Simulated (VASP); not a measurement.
# SnAs2Se2 (P1) in VASP: single point with PBE+D3(BJ)

Aim: the single point of SnAs2Se2 with PBE+D3(BJ).

Program: VASP 6.6.1. These are calculated values, not measurements. Logs are shortened: lines on timing, memory, paths and dates and some standing lists are left out, and cuts for length are marked.

## Step 1: The cell of the first run

The typed cell holds 10 atoms: a = 3.798 Å, b = 3.795 Å, c = 19.149 Å, α = 90.24°, β = 90.17°, γ = 119.99°.

## Step 2: Single point, PBE+D3(BJ)

Input file INCAR:

```
  PREC = Accurate
  ENCUT = 520
  EDIFF = 1E-6
  ISMEAR = 0
  SIGMA = 0.1
  LREAL = F
  LASPH = T
  NELM = 80
  ALGO = Normal
  ISIF = 2
  LWAVE = F
  LCHARG = T
  GGA = PE
  IVDW = 12
  LELF = T
  LVHAR = T
  NBANDS = 47
```

Input file KPOINTS:

```
Automatic mesh
0
Gamma
  6 6 1
```

Input file POSCAR:

```
SnAs2Se2
1.0
    1.8998538364     -3.2885217587     -0.0325377767
   -3.7943186806     -0.0020677185      0.0902653596
   -0.3767789149      0.0360323429    -19.1449729359
Sn As Se
2 4 4
Direct
    0.7314910066      0.8625549211      0.4981178879
    0.7366840132      0.8700116959      0.9980311618
    0.7303648021      0.8621149840      0.7187358860
    0.7309716546      0.8682040430      0.2188765433
    0.0663477472      0.5320729643      0.7865586092
    0.0673607512      0.5389479075      0.2867665504
    0.4009302112      0.1999023477      0.9129963384
    0.3966955686      0.1952525080      0.4129993015
    0.0666159834      0.5313677318      0.5835379855
    0.0725382619      0.5395708965      0.0833797361
```

Potentials or basis: VASP PAW PBE potentials, release 64 (Sn_d, As, Se).

Launch:

```console
> cat potpaw_PBE.64/Sn_d/POTCAR potpaw_PBE.64/As/POTCAR potpaw_PBE.64/Se/POTCAR > POTCAR
> mpirun -np 1 vasp_std > vasp.out
```

OUTCAR:

```text
PREC = Accurate
   ENCUT = 520
   EDIFF = 1E-6
   ISMEAR = 0
   LREAL = F
   LASPH = T
   NELM = 80
   ISIF = 2
   GGA = PE
   IVDW = 12
 IVDW          = 12

 ion  position               nearest neighbor table
   1  0.731  0.863  0.498-   8 2.72   9 2.73   8 2.73   9 2.73   8 2.74   9 2.74
   2  0.737  0.870  0.998-   7 2.73   7 2.73   7 2.73  10 2.73  10 2.73  10 2.74
   3  0.730  0.862  0.719-   5 2.55   5 2.55   5 2.55
   4  0.731  0.868  0.219-   6 2.55   6 2.55   6 2.55
   5  0.066  0.532  0.787-   3 2.55   3 2.55   3 2.55
   6  0.067  0.539  0.287-   4 2.55   4 2.55   4 2.55
   7  0.401  0.200  0.913-   2 2.73   2 2.73   2 2.73
   8  0.397  0.195  0.413-   1 2.72   1 2.73   1 2.74
   9  0.067  0.531  0.584-   1 2.73   1 2.73   1 2.74
  10  0.073  0.540  0.083-   2 2.73   2 2.73   2 2.74

  LATTYP: Found a triclinic cell.
 ALAT       =     3.7974081460
 B/A-ratio  =     1.0001584458
 C/A-ratio  =     5.0425746467
 COS(alpha) =     0.0029065291
 COS(beta)  =     0.0070131729
 COS(gamma) =     0.5006097193

  Lattice vectors:

 A1 = (  -1.8944648442,  -3.2905894772,   0.0577275829)
 A2 = (   1.8998538364,  -3.2885217587,  -0.0325377767)
 A3 = (   0.3767789149,  -0.0360323429,  19.1449729359)

Analysis of symmetry for initial positions (statically):
=====================================================================
 Subroutine PRICEL returns:
 Original cell was already a primitive cell.

 Routine SETGRP: Setting up the symmetry group for a
 triclinic supercell.

 Subroutine GETGRP returns: Found  1 space group operations
 (whereof  1 operations were pure point group operations)
 out of a pool of  2 trial point group operations.

The static configuration has the point symmetry C_1 .

Analysis of symmetry for dynamics (positions and initial velocities):
=====================================================================
 Subroutine PRICEL returns:
 Original cell was already a primitive cell.

 Routine SETGRP: Setting up the symmetry group for a
 triclinic supercell.

 Subroutine GETGRP returns: Found  1 space group operations
 (whereof  1 operations were pure point group operations)
 out of a pool of  2 trial point group operations.

The dynamic configuration has the point symmetry C_1 .

 Subroutine INISYM returns: Found  1 space group operations
 (whereof  1 operations are pure point group operations),
 and found     1 'primitive' translations

----------------------------------------------------------------------------------------

                                     Primitive cell

  volume of cell :     239.0706

  direct lattice vectors                    reciprocal lattice vectors
     1.899853836 -3.288521759 -0.032537777     0.000151980 -0.303994506 -0.000575133
    -3.794318681 -0.002067718  0.090265360    -0.263352505 -0.152193181  0.004896418
    -0.376778915  0.036032343-19.144972936    -0.001241922 -0.000200913 -0.052208970

  length of vectors
     3.798009829  3.795392781 19.148714040     0.303995088  0.304205985  0.052224125

  position of ions in fractional coordinates (direct lattice)
     0.731491007  0.862554921  0.498117888
     0.736684013  0.870011696  0.998031162
     0.730364802  0.862114984  0.718735886
     0.730971655  0.868204043  0.218876543
     0.066347747  0.532072964  0.786558609
     0.067360751  0.538947908  0.286766550
     0.400930211  0.199902348  0.912996338
     0.396695569  0.195252508  0.412999302
     0.066615983  0.531367732  0.583537986
     0.072538262  0.539570897  0.083379736

  ion indices of the primitive-cell ions
   primitive index   ion index
                 1           1
                 2           2
                 3           3
                 4           4
                 5           5
                 6           6
                 7           7
                 8           8
                 9           9
                10          10

----------------------------------------------------------------------------------------

 KPOINTS: Automatic mesh

Automatic generation of k-mesh.
 Grid dimensions read from file:
 generate k-points for:    6    6    1

 Generating k-lattice:

  Cartesian coordinates                     Fractional coordinates (reciprocal lattice)
     0.000025330 -0.050665751 -0.000095855     0.166666667 -0.000000000  0.000000000
    -0.043892084 -0.025365530  0.000816070     0.000000000  0.166666667  0.000000000
    -0.001241922 -0.000200913 -0.052208970     0.000000000 -0.000000000  1.000000000

  Length of vectors
     0.050665848  0.050700997  0.052224125

  Shift w.r.t. Gamma in fractional coordinates (k-lattice)
     0.000000000  0.000000000  0.000000000

 Subroutine IBZKPT returns following result:
 ===========================================

 Found     20 irreducible k-points:

 Following reciprocal coordinates:
            Coordinates               Weight
  0.000000  0.000000  0.000000      1.000000
  0.166667 -0.000000 -0.000000      2.000000
  0.333333  0.000000 -0.000000      2.000000
  0.500000 -0.000000 -0.000000      1.000000
 -0.000000  0.166667  0.000000      2.000000
  0.166667  0.166667  0.000000      2.000000
[... 12 lines left out ...]
  0.333333  0.500000  0.000000      2.000000
  0.500000  0.500000  0.000000      1.000000
   k-points           NKPTS =     20   k-points in BZ     NKDIM =     20   number of bands    NBANDS=     47
   number of dos      NEDOS =    301   number of ions     NIONS =     10
   total plane-waves  NPLWV = 112896
   dimension x,y,z NGX =    28 NGY =   28 NGZ =  144
   dimension x,y,z NGXF=    56 NGYF=   56 NGZF=  288
   ions per type =               2   4   4
   NGX,Y,Z   is equivalent  to a cutoff of  12.26, 12.26, 12.50 a.u.
   NGXF,Y,Z  is equivalent  to a cutoff of  24.51, 24.53, 25.00 a.u.
 SYSTEM =  unknown system
   PREC   = accura    normal or accurate (medium, high low for compatibility)
   ISTART =      0    job   : 0-new  1-cont  2-samecut
   ICHARG =      2    charge: 1-file 2-atom 10-const
   ISPIN  =      1    spin polarized calculation?
   LNONCOLLINEAR =      F non collinear calculations
   LSORBIT =      F    spin-orbit coupling
   LASPH  =      T    aspherical Exc in radial PAW
   ENCUT  =  520.0 eV  38.22 Ry    6.18 a.u.   7.06  7.06 35.60*2*pi/ulx,y,z
   NELM   =     80;   NELMIN=  2; NELMDL= -5     # of ELM steps
   EDIFF  = 0.1E-05   stopping-criterion for ELM
   LREAL  =      F    real-space projection
   EDIFFG = 0.1E-04   stopping-criterion for IOM
   NSW    =      0    number of steps for IOM
   IBRION =     -1    ionic relax: 0-MD 1-quasi-New 2-CG
   NFREE  =      0    steps in history (QN), initial steepest desc. (CG)
   ISIF   =      2    stress and relaxation
   ISYM   =      2    0-nonsym 1-usesym 2-fastsym
   POTIM  = 0.5000    time-step for ionic-motion
   TEBEG  =    0.0;   TEEND  =   0.0 temperature during run
   PSTRESS=    0.0 pullay stress
   NELECT =      72.0000    total number of electrons
   NUPDOWN=      -1.0000    fix difference up-down
   EMIN   =  10.00;   EMAX   =-10.00  energy-range for DOS
   EFERMI =   0.00;   METHOD = LEGACY
   ISMEAR =     0;   SIGMA  =   0.10  broadening in eV -4-tet -1-fermi 0-gaus
   EFERMI_NEDOS =   21; number of points for ismear=-14 and -15
   IALGO  =     38    algorithm
   IMIX   =      4    mixing-type and parameters
     AMIX     =   0.40;   BMIX     =  1.00
     AMIX_MAG =   1.60;   BMIX_MAG =  1.00
  volume/ion in A,a.u.               =      23.91       161.33
  Fermi-wavevector in a.u.,A,eV,Ry     =   1.097346  2.073683 16.383707  1.204168
  Thomas-Fermi vector in A             =   2.233704
   LORBIT       =      0    0 simple, 1 ext, 2 COOP (PROOUT), +10 PAW based schemes
   GGA     = PE    functional components
   LHFCALC =     F    Hartree Fock is set to
   AEXX    =    0.0000 exact exchange contribution
   IVDW    =    12    specifies the selected vdW correction
   LEPSILON=     F    determine dielectric tensor
   LRPA    =     F    only Hartree local field effects (RPA)
 non-spin polarized calculation
 Gauss-broadening in eV      SIGMA  =   0.10
  energy-cutoff  :      520.00
  volume of cell :      239.07
 maximum number of plane-waves:      6466
   NGX = 15   NGY = 15   NGZ = 71

 number of electron      71.9999991 magnetization

 Free energy of the ion-electron system (eV)
  ---------------------------------------------------
  ext. energy  EPLUGINS =         0.00000000
  ---------------------------------------------------
  free energy    TOTEN  =       -42.05318091 eV

  energy without entropy =      -42.03700552  energy(sigma->0) =      -42.04509322

 E-fermi :   5.1744     XC(G=0):  -9.7571

 val. band max:        5.1706741307   @ k =  -0.0000   0.3333   0.0000
 cond. band min:       5.1823276702   @ k =  -0.3333   0.3333   0.0000
 fundamental gap:      0.0116535395
 Fermi energy:         5.1743541341

 k-point     1 :       0.0000    0.0000    0.0000
  band No.  band energies     occupation
      1     -16.8029      2.00000
      2     -16.8026      2.00000
      3     -16.8018      2.00000
      4     -16.8014      2.00000
      5     -16.7630      2.00000
      6     -16.7619      2.00000
[... 39 lines left out ...]
     46       7.8506      0.00000
     47       8.8662      0.00000

 k-point     2 :       0.1667   -0.0000   -0.0000
  band No.  band energies     occupation
      1     -16.8132      2.00000
      2     -16.8120      2.00000
      3     -16.7923      2.00000
      4     -16.7910      2.00000
      5     -16.7597      2.00000
      6     -16.7583      2.00000
[... 39 lines left out ...]
     46       8.7037      0.00000
     47       9.3982      0.00000

 k-point     3 :       0.3333    0.0000   -0.0000
  band No.  band energies     occupation
      1     -16.8382      2.00000
      2     -16.8369      2.00000
      3     -16.7786      2.00000
      4     -16.7772      2.00000
      5     -16.7720      2.00000
      6     -16.7706      2.00000
[... 839 lines left out ...]
     46       9.6093      0.00000
     47       9.8597      0.00000

 k-point    20 :       0.5000    0.5000    0.0000
  band No.  band energies     occupation
      1     -16.8519      2.00000
      2     -16.8505      2.00000
      3     -16.7775      2.00000
      4     -16.7764      2.00000
      5     -16.7761      2.00000
      6     -16.7750      2.00000
[... 39 lines left out ...]
     46       8.8973      0.00000
     47       9.5453      0.00000

------------------------ aborting loop because EDIFF is reached ----------------------------------------

 Edisp (eV)   -3.84107

 E8    (eV) :    -1.6580

  FORCE on cell =-STRESS in cart. coord.  units (eV):
  Direction    XX          YY          ZZ          XY          YZ          ZX
  --------------------------------------------------------------------------------------
  -------------------------------------------------------------------------------------
  Total       0.17228     0.13016     0.14190     0.00456     0.11201     0.04285
  in kB       1.15459     0.87231     0.95097     0.03056     0.75068     0.28716
  external pressure =        0.99 kB  Pullay stress =        0.00 kB

 VOLUME and BASIS-vectors are now :
 -----------------------------------------------------------------------------
  energy-cutoff  :      520.00
  volume of cell :      239.07
      direct lattice vectors                 reciprocal lattice vectors
     1.899853836 -3.288521759 -0.032537777     0.000151980 -0.303994506 -0.000575133
    -3.794318681 -0.002067718  0.090265360    -0.263352505 -0.152193181  0.004896418
    -0.376778915  0.036032343-19.144972936    -0.001241922 -0.000200913 -0.052208970

 POSITION                                       TOTAL-FORCE (eV/Angst)
 -----------------------------------------------------------------------------------
     -2.07076     -2.38936     -9.48240        -0.011014     -0.001976      0.024877
     -2.27755     -2.38844    -19.05272         0.006215     -0.001157      0.020937
     -2.15436     -2.37771    -13.70612        -0.012870     -0.005839      0.056271
     -1.98797     -2.39772     -4.13580        -0.019418     -0.012824      0.048311
     -2.18916     -0.19094    -15.01277         0.012873      0.005491     -0.058401
     -2.02501     -0.21230     -5.44368         0.029366      0.013854     -0.042999
     -0.34078     -1.28598    -17.47429        -0.008369      0.003632      0.000128
     -0.14280     -1.29006     -7.90214         0.004930      0.005618     -0.014999
     -2.10948     -0.19914    -11.12602        -0.001914     -0.007438     -0.011127
     -1.94091     -0.23665     -1.54996         0.000201      0.000638     -0.022998
 -----------------------------------------------------------------------------------
    total drift:                                0.000254      0.000318      0.002145

  FREE ENERGIE OF THE ION-ELECTRON SYSTEM (eV)
  ---------------------------------------------------
  free  energy   TOTEN  =       -45.8942540372 eV

  energy  without entropy=      -45.8780786511  energy(sigma->0) =      -45.88616634
```

Run time: 2.3 min. Hardware: 1 thread of Intel Xeon 6975P-C (Granite Rapids), shared host; peak memory 0.45 GiB.

What came out:

| Quantity | Value |
| --- | --- |
| Free energy | -45.8943 eV |
| Pressure | 0.1 GPa |
| Largest force | 0.060 eV/Å |
| Band gap on the k mesh | zero (bands 36 and 37 overlap by 0.79 eV) |
| Dispersion energy per atom | -0.384 eV |

Forces in eV/Å, atoms in the order of the input:
```
Sn  -0.011 -0.002  0.025
Sn   0.006 -0.001  0.021
As  -0.013 -0.006  0.056
As  -0.019 -0.013  0.048
As   0.013  0.005 -0.058
As   0.029  0.014 -0.043
Se  -0.008  0.004  0.000
Se   0.005  0.006 -0.015
Se  -0.002 -0.007 -0.011
Se   0.000  0.001 -0.023
```

Stress tensor (GPa, compression positive):
```
0.12 0.00 0.03
0.00 0.09 0.08
0.03 0.08 0.10
```

Caveat: spin-orbit coupling is left out, which moves the levels of the heavy elements.
